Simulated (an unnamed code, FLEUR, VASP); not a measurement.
## One structure in several programs: LaCu2 (P1, 3 atoms in the cell)

Self-consistent single point, at a second geometry (atoms moved at random). First geometry:

```xyz
3
Lattice="4.3003 0.0000 0.0000 -2.1501 3.7242 0.0000 0.0000 0.0000 3.8510" Properties=species:S:1:pos:R:3 pbc="T T T"
La     0.0000     0.0000     0.0000
Cu     0.0000     2.4828     1.9255
Cu     2.1501     1.2414     1.9255
```

Second geometry:
```
LaCu2
1.0
    4.30029     0.00000     0.00000
   -2.15015     3.72416     0.00000
    0.00000     0.00000     3.85096
La Cu
1 2
Direct
  0.98249   0.98191   0.98707
  0.35019   0.68310   0.50744
  0.66732   0.33500   0.50549
```

Shared settings, as the unnamed code writes them: kpoints.mp_grid.grid = 9 9 9; scf.occupations.method = fermi_dirac; scf.occupations.width = 0.05 eV. Potentials and cutoffs stand in the table.

```tsv
code	model	ΔF from the first geometry (meV/atom)	pressure (GPa)	largest force (eV/Å)	cutoff
FLEUR	LDA (Perdew-Zunger), all-electron FLAPW (FLEUR), scalar-relativistic valence	12.8	–	0.449	Kmax 3.8 1/bohr
unnamed code	LDA (PW92), PAW files made with PBE	12.7	-5.02	0.448	default
VASP	LDA (PZ), VASP's LDA PAW potentials (set 64)	12.8	-5.93	0.450	300 eV
```

Size of the force on each atom (eV/Å): Sizes of forces hide their directions.

| code | La1 | Cu2 | Cu3 |
|---|---|---|---|
| FLEUR | 0.449 | 0.443 | 0.125 |
| unnamed code | 0.448 | 0.432 | 0.122 |
| VASP | 0.450 | 0.436 | 0.122 |

A dash marks a value that a program does not give, or that is left out as unsure.

On the unnamed code's run: spin polarisation is off.

The spread over the programs that give each value: ΔF from the first geometry within 0.1 meV/atom; pressure within 0.91 GPa; largest force within 0.002 eV/Å.

FLEUR treats all electrons, but the usual bases taken here (sphere radii, linearisation, local orbitals, empty states) were not tested for convergence, so the values are no reference for the others. The unnamed code's pressure is given at a fixed set of plane waves, as the other plane-wave codes print theirs; with its correction for the finite basis it is -4.98 GPa. The same LDA comes in different parametrisations, which differ slightly.

VASP's run is marked for a possible Pulay error in its stress at this cutoff; no cutoff test was made.

The starting cell comes from a database of computed structures (which also holds hypothetical and non-ambient phases and stackings), without a prior relaxation at this level. For this run, on top of that: atoms moved at random.

Keys are those of the unnamed code.
